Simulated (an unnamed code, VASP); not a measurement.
# Cross-check of GeCl2 (CdI2 type (invented)) between VASP and the unnamed code, part 3 of 3

One calculation is typed for both programs; each brings its own data sets. How far apart do they land? The cell is generated by rule, not measured, and may not be a known phase. The cell is taken from a series of runs on this material, whose earlier steps may have relaxed, scaled, displaced or heated it; both programs get it as it stands.

VASP 6.6.1 and the unnamed code.

So far: Set-up; the unnamed code: zone-centre phonons, PBEsol; VASP: zone-centre phonons, PBEsol.

**3. VASP: zone-centre phonons, PBEsol (continued)**

Level of this step: PBEsol; plane waves and PAW (Ge_d, Cl); invented cell (VASP).

Numbers of over 12 decimals in the logs are rounded to 6 here.

From OUTCAR (step 3):

```text
ion  position               nearest neighbor table
   1  0.000  0.000  0.000-   2 2.66   3 2.66   3 2.66   2 2.66   3 2.66   2 2.66
   2  0.333  0.667  0.234-   1 2.66   1 2.66   1 2.66
   3  0.667  0.333  0.766-   1 2.66   1 2.66   1 2.66

  LATTYP: Found a hexagonal cell.
 ALAT       =     3.8521394592
 C/A-ratio  =     1.6305404992

 Subroutine GETGRP returns: Found 12 space group operations
 (whereof 12 operations were pure point group operations)

The static configuration has the point symmetry D_3d.

 Found     62 irreducible k-points:

   k-points           NKPTS =     62   k-points in BZ     NKDIM =     62   number of bands    NBANDS=     20

   dimension x,y,z NGX =    28 NGY =   28 NGZ =   48
   dimension x,y,z NGXF=    56 NGYF=   56 NGZF=   96

   ENCUT  =  500.0 eV  36.75 Ry    6.06 a.u.   7.02  7.02 11.45*2*pi/ulx,y,z

   NELECT =      28.0000    total number of electrons

 k-points in reciprocal lattice and weights: Automatic mesh
   0.00000000  0.00000000  0.00000000       0.002
   0.11111111 -0.00000000  0.00000000       0.012
   0.22222222 -0.00000000  0.00000000       0.012
   0.33333333  0.00000000  0.00000000       0.012
   0.44444444 -0.00000000  0.00000000       0.012
   0.11111111  0.11111111  0.00000000       0.012
   0.22222222  0.11111111  0.00000000       0.025
   0.33333333  0.11111111  0.00000000       0.025
   0.44444444  0.11111111  0.00000000       0.012
[...]
0.33333333  0.22222222  0.50000000       0.025
   0.33333333  0.33333333  0.50000000       0.004

 average (electrostatic) potential at core
       1 -77.2895       2 -93.8397       3 -93.8397

  Total       -0.0269741     -0.0269741     -0.0226296      0.0000000      0.0000000      0.0000000
  in kB       -0.5354131     -0.5354131     -0.4491795      0.0000000      0.0000000      0.0000000
  external PRESSURE =      -0.5066686 kB  Pullay stress =       0.0000000 kB

  energy-cutoff  :      500.00
  volume of cell :       80.72
      direct lattice vectors                 reciprocal lattice vectors
     3.852139459  0.000000000  0.000000000     0.259596001  0.149877821  0.000000000
    -1.926069730  3.336050631  0.000000000     0.000000000  0.299755642  0.000000000
     0.000000000  0.000000000  6.281069397     0.000000000  0.000000000  0.159208558

 POSITION                                       TOTAL-FORCE (eV/Angst)
 -----------------------------------------------------------------------------------
      0.00000      0.00000      0.00000         0.000000      0.000000      0.000000
     -0.00000      2.22403      1.46734         0.000000     -0.000000      0.006367
      1.92607      1.11202      4.81373        -0.000000      0.000000     -0.006367
 -----------------------------------------------------------------------------------
    total drift:                               -0.000000     -0.000000      0.000000

 MACROSCOPIC STATIC DIELECTRIC TENSOR (including local field effects in DFT)
 ------------------------------------------------------
           5.182721     0.000000     0.000000
           0.000000     5.182721    -0.000000
           0.000000     0.000000     3.090579
 ------------------------------------------------------

 PIEZOELECTRIC TENSOR (including local field effects)  for field in x, y, z        (C/m^2)
          XX          YY          ZZ          XY          YZ          ZX
  --------------------------------------------------------------------------------
  x     0.00000     0.00000     0.00000     0.00000     0.00000     0.00000
  y     0.00000     0.00000     0.00000     0.00000     0.00000     0.00000
  z     0.00000     0.00000     0.00000     0.00000     0.00000     0.00000

 BORN EFFECTIVE CHARGES (including local field effects) (in |e|, cummulative output)
 ---------------------------------------------------------------------------------
 ion    1
    1     4.25419     0.00000     0.00000
    2     0.00000     4.25419    -0.00000
    3    -0.00000     0.00000     1.35029
 ion    2
    1    -2.12710     0.00000     0.00000
    2     0.00000    -2.12710     0.00000
    3     0.00000     0.00000    -0.67514
 ion    3
    1    -2.12710     0.00000     0.00000
    2     0.00000    -2.12710     0.00000
    3     0.00000     0.00000    -0.67514

 Eigenvectors and eigenvalues of the dynamical matrix
 ----------------------------------------------------

   1 f  =    7.182027 THz    45.126008 2PiTHz  239.566640 cm-1    29.702464 meV
             X         Y         Z           dx          dy          dz
      0.000000  0.000000  0.000000    -0.000000    0.000000   -0.704232
     -0.000000  2.224034  1.467338    -0.000000    0.000000    0.502024
      1.926070  1.112017  4.813731     0.000000   -0.000000    0.502024

   2 f  =    5.921193 THz    37.203950 2PiTHz  197.509726 cm-1    24.488074 meV
             X         Y         Z           dx          dy          dz
      0.000000  0.000000  0.000000    -0.000000   -0.000000    0.000000
     -0.000000  2.224034  1.467338    -0.000000   -0.000000    0.707107
      1.926070  1.112017  4.813731     0.000000    0.000000   -0.707107

   3 f  =    4.755307 THz    29.878474 2PiTHz  158.619965 cm-1    19.666360 meV
             X         Y         Z           dx          dy          dz
      0.000000  0.000000  0.000000     0.000000    0.000000   -0.000000
     -0.000000  2.224034  1.467338     0.000011   -0.707107    0.000000
      1.926070  1.112017  4.813731    -0.000011    0.707107    0.000000

   4 f  =    4.755307 THz    29.878474 2PiTHz  158.619965 cm-1    19.666360 meV
             X         Y         Z           dx          dy          dz
      0.000000  0.000000  0.000000    -0.000000   -0.000000    0.000000
     -0.000000  2.224034  1.467338    -0.707107   -0.000011    0.000000
      1.926070  1.112017  4.813731     0.707107    0.000011    0.000000

   5 f  =    1.440760 THz     9.052562 2PiTHz   48.058579 cm-1     5.958502 meV
             X         Y         Z           dx          dy          dz
      0.000000  0.000000  0.000000     0.000116   -0.660056    0.000000
     -0.000000  2.224034  1.467338    -0.000093    0.531190    0.000000
      1.926070  1.112017  4.813731    -0.000093    0.531190    0.000000

   6 f  =    1.440760 THz     9.052562 2PiTHz   48.058579 cm-1     5.958502 meV
             X         Y         Z           dx          dy          dz
      0.000000  0.000000  0.000000    -0.660056   -0.000116    0.000000
     -0.000000  2.224034  1.467338     0.531190    0.000093    0.000000
      1.926070  1.112017  4.813731     0.531190    0.000093    0.000000

   7 f/i=    0.013501 THz     0.084827 2PiTHz    0.450334 cm-1     0.055834 meV
             X         Y         Z           dx          dy          dz
      0.000000  0.000000  0.000000    -0.000000   -0.000000   -0.709970
     -0.000000  2.224034  1.467338    -0.000000   -0.000000   -0.497967
      1.926070  1.112017  4.813731    -0.000000   -0.000000   -0.497967

   8 f/i=    0.084480 THz     0.530800 2PiTHz    2.817933 cm-1     0.349379 meV
             X         Y         Z           dx          dy          dz
      0.000000  0.000000  0.000000    -0.751173    0.008095    0.000000
     -0.000000  2.224034  1.467338    -0.466703    0.005029    0.000000
      1.926070  1.112017  4.813731    -0.466703    0.005029    0.000000

   9 f/i=    0.084480 THz     0.530800 2PiTHz    2.817933 cm-1     0.349379 meV
             X         Y         Z           dx          dy          dz
      0.000000  0.000000  0.000000    -0.008095   -0.751173    0.000000
     -0.000000  2.224034  1.467338    -0.005029   -0.466703    0.000000
      1.926070  1.112017  4.813731    -0.005029   -0.466703    0.000000

 MACROSCOPIC STATIC DIELECTRIC TENSOR IONIC CONTRIBUTION
 ------------------------------------------------------
         138.354437     0.000000    -0.000000
           0.000000   138.354437    -0.000000
          -0.000000    -0.000000     0.539154
 ------------------------------------------------------

 ELASTIC MODULI CONTR FROM IONIC RELAXATION (kBar)
 Direction    XX          YY          ZZ          XY          YZ          ZX
 --------------------------------------------------------------------------------
 XX        -289.2391   -157.6304   -299.3471     -0.0000    140.2787      0.0000
 YY        -157.6304   -289.2391   -299.3471     -0.0000   -140.2787      0.0000
 ZZ        -299.3471   -299.3471   -401.0507     -0.0000     -0.0000      0.0000
 XY          -0.0000     -0.0000     -0.0000    -65.8044     -0.0000    128.0869
 YZ         140.2787   -140.2787     -0.0000     -0.0000   -299.0396      0.0000
 ZX           0.0000      0.0000      0.0000    128.0869      0.0000   -249.3187
 --------------------------------------------------------------------------------

 PIEZOELECTRIC TENSOR IONIC CONTR  for field in x, y, z        (C/m^2)
          XX          YY          ZZ          XY          YZ          ZX
  --------------------------------------------------------------------------------
  x    -0.00000     0.00000     0.00000    -0.00000     0.00000     0.00000
  y    -0.00000    -0.00000    -0.00000     0.00000    -0.00000    -0.00000
  z     0.00000    -0.00000    -0.00000    -0.00000    -0.00000     0.00000
```

**4. Comparison**

Known differences besides the potentials themselves: fixed occupations in the unnamed code, narrow Gaussian smearing in VASP; VASP's response is taken on the typed mesh, the unnamed code refines its own for the field response alone; the cutoff is 420 eV in the unnamed code and 500 eV in VASP; the unnamed code makes its cores anew for this functional, VASP keeps those of its PBE data sets. Total energies have different zeros and are not compared.

The two programs side by side:

```
                                     quantity  unnamed  VASP  difference
                                        ε∞ xx    5.18   5.18     -0.08 %
                                        ε∞ yy    5.18   5.18     -0.08 %
                                        ε∞ zz    3.09   3.09     -0.10 %
Born charge of Ge1 (mean of the diagonal) (e)    3.28   3.29       -0.01
Born charge of Cl2 (mean of the diagonal) (e)   -1.64  -1.64        0.00
                   optical mode 1 to 2 (cm⁻¹)    51.5   48.1        +3.5
                   optical mode 3 to 4 (cm⁻¹)   159.1  158.6     +0.30 %
                        optical mode 5 (cm⁻¹)   197.2  197.5     -0.17 %
                        optical mode 6 (cm⁻¹)   238.5  239.6     -0.46 %
```

Modes are paired by rising frequency, not by their patterns, so a pair may set unlike modes beside each other; they are those without the splitting of longitudinal modes.

**5. What came out**

```yaml
r_m_s_difference_of_the_optical_zone_centre_modes_each_program_s_sorted_by_frequency_zone_centre_phonons_pbesol: 2.1 cm⁻¹
```

In words: The r.m.s. difference of the optical zone-centre modes, each program's sorted by frequency is 2.1 cm⁻¹ (zone-centre phonons, PBEsol). Such differences can come from data sets, numerical settings and the points named under the comparisons, not from the functional's error against experiment.

Run times and hardware (PBEsol, GeCl2, 3 atoms, k-mesh 9×9×6), on shared hosts:

| program | run | cutoff | hardware | wall time |
| --- | --- | --- | --- | --- |
| VASP | DFPT phonons and dielectric response | 500 eV | 2 MPI ranks of Intel Xeon Platinum 8488C (Sapphire Rapids) | not given |
| unnamed code | DFPT phonons | 420 eV | 2 threads of Arm Neoverse V2 | 2 min |

[Lines on the potential files, build, host, timing and source positions are cut from VASP's logs without a mark.]

[Logs are printed without paths, hosts, clocks, repeated set-up lines and the standing remarks that a program may print on its own settings, such as how far it seeks lower states.]

[Hosts, paths, dates, database ids (printed as entryN), source tags and the programs' standing remarks are cut or masked in the printed files.]

[VASP runs that did not converge can be left out without a line of their own.]
